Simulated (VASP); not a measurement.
Here is the system:

```
CELL_PARAMETERS angstrom
      2.01829    -3.49579     0.00000
      2.01829     3.49579     0.00000
      0.00000     0.00000     4.91811
ATOMIC_POSITIONS crystal
  Al 0.00000 0.00000 0.00000
  Al 0.33333 0.66667 0.64749
  Al 0.66667 0.33333 0.35251
  Ni 0.33333 0.66667 0.14678
  Ni 0.66667 0.33333 0.85322
```

Method: PBE GGA, VASP's PBE PAW potentials (set 64) (plane waves; VASP 6.6.1). Run with 400 eV cut-off, 6×6×4 Γ-centred mesh, Gaussian smearing of 0.050 eV, potentials Al Ni.

Task: Estimate the energy per atom (σ→0).

Result: 
* **energy per atom (σ→0)**: -5.053 eV/atom

Total energies compare only between runs with the same potentials, cut-off and functional.

The compound is Al3Ni2 in the sg164 structure. It was relaxed first. The run is not spin-polarised, so no magnetic state was tried. The electron count is odd and the run is not spin-polarised, which forces a metal.
